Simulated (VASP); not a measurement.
Calculation: HSE06 screened hybrid, VASP's PBE PAW potentials (set 64) (plane waves; VASP).

The input files of a VASP run:

File KPOINTS:
```
Automatic mesh
0
Gamma
1 1 1
0 0 0
```

POSCAR:
```
TiSi63
1
   10.9370747000     0.0000000000     0.0000000000
    0.0000000000    10.9370747000     0.0000000000
    0.0000000000     0.0000000000    10.9370747000
Si Ti
63 1
Direct
  0.5000747567   0.0001934634   0.0002210264
  0.6239582392   0.1238848388   0.1240787828
  0.7497240744   0.2501625829   0.0003080698
  0.8762985707   0.3758504745   0.1238184312
  0.7497242502   0.0000878311   0.2503929542
  0.8763589733   0.1237550587   0.3759063649
  0.9999968299   0.9999882368   0.9999661713
  0.1248537753   0.1248818390   0.1248401333
  0.2504343386   0.2503474058   0.0000589995
  0.3757829830   0.3756673508   0.1249752898
  0.4999855978   0.4999549309   0.0001339382
  0.6243734070   0.6244023912   0.1246704708
  0.7496979249   0.7497121213   0.9998627923
  0.8751333715   0.8751537545   0.1248144942
  0.2504115217   0.0001305356   0.2504440139
  0.3758290769   0.1250589754   0.3757562714
  0.5000438029   0.2493034121   0.2493185701
  0.6312411633   0.3697330493   0.3696215598
  0.7514511966   0.5005665152   0.2487445087
  0.8752860861   0.6245578919   0.3757971369
  0.5000050116   0.0000274672   0.4999713570
  0.6243069301   0.1247528870   0.6242937635
  0.7513811033   0.2487275487   0.5004253157
  0.8754626420   0.3755473709   0.6243958174
  0.7496584053   0.9999126185   0.7496636384
  0.8751659079   0.1248558327   0.8751375981
  0.9999906738   0.5000317306   0.0003321644
  0.1237728553   0.6240259118   0.1239419216
  0.2502063248   0.7498034699   0.0003346005
  0.3758764366   0.8765013108   0.1237571874
  0.0000296313   0.2503624323   0.2503720448
  0.1248928527   0.3757375529   0.3757166296
  0.2489787659   0.4998108898   0.2489611760
  0.3692771505   0.6314077357   0.3690802992
  0.5005095647   0.7515327708   0.2486086143
  0.6244790803   0.8752299306   0.3758248792
  0.9998920303   0.9999291018   0.5000862100
  0.1237410793   0.1237081297   0.6239878221
  0.2488889016   0.2489671521   0.4999368724
  0.3681773375   0.3688440162   0.6323762348
  0.6308066160   0.6305769624   0.6316698372
  0.7508501034   0.7508218706   0.5000166396
  0.8760067628   0.8761682915   0.6239600287
  0.2503226048   0.0001551689   0.7497067710
  0.3759253036   0.1236782013   0.8764302926
  0.5004327935   0.2486604315   0.7515062524
  0.6244363378   0.3755029180   0.8756009530
  0.7515251384   0.4993720901   0.7516532688
  0.8764706261   0.6241410683   0.8764559212
  0.0001438363   0.7497725283   0.2503770782
  0.1237370557   0.8764631348   0.3759534876
  0.9999924562   0.5000060465   0.4999514637
  0.1245264645   0.6245687879   0.6242222868
  0.2486900233   0.7514354355   0.5003794387
  0.3756520497   0.8753508708   0.6243792299
  0.0002327221   0.2502399705   0.7497239113
  0.1235081970   0.3758611136   0.8766668151
  0.2481762534   0.5008822008   0.7519428333
  0.3756305587   0.6246391339   0.8756689941
  0.4995975978   0.7513828782   0.7515015348
  0.6240767063   0.8764662834   0.8764344593
  0.9997873596   0.7498066989   0.7496529175
  0.1248338098   0.8751741251   0.8751388908
  0.4991259984   0.4998292699   0.5007785684
```

### INCAR
```
SYSTEM = TiSi63
PREC = Normal
ENCUT = 400
EDIFF = 1E-5
NELM = 50
ALGO = Normal
LREAL = Auto
LASPH = .TRUE.
ISMEAR = 0
SIGMA = 0.05
GGA = PE
LMAXMIX = 4
LWAVE = .FALSE.
LCHARG = .FALSE.
NELMIN = 4
ISYM = 0
NELECT = 258.0
HFSCREEN = 0.2
AEXX = 0.25
LHFCALC = .TRUE.
PRECFOCK = Fast
ISIF = 0
```

POTCAR, in this order: Si Ti (PBE.64 set). Program: vasp_gam. Read from the step before: WAVECAR.

Task: What will the output report for the largest plane-wave count, FFT grid (NGX, NGY, NGZ)?

Result: 
| Quantity | Value |
|---|---|
| largest plane-wave count | 11924 |
| FFT grid (NGX, NGY, NGZ) | 54 × 54 × 54 |

The cell is a supercell with a defect, built from Si (diamond): Ti_Si, charge -2. The cell's shape comes from a PBE relaxation. The run is not spin-polarised, so no state with unpaired spins was tried.
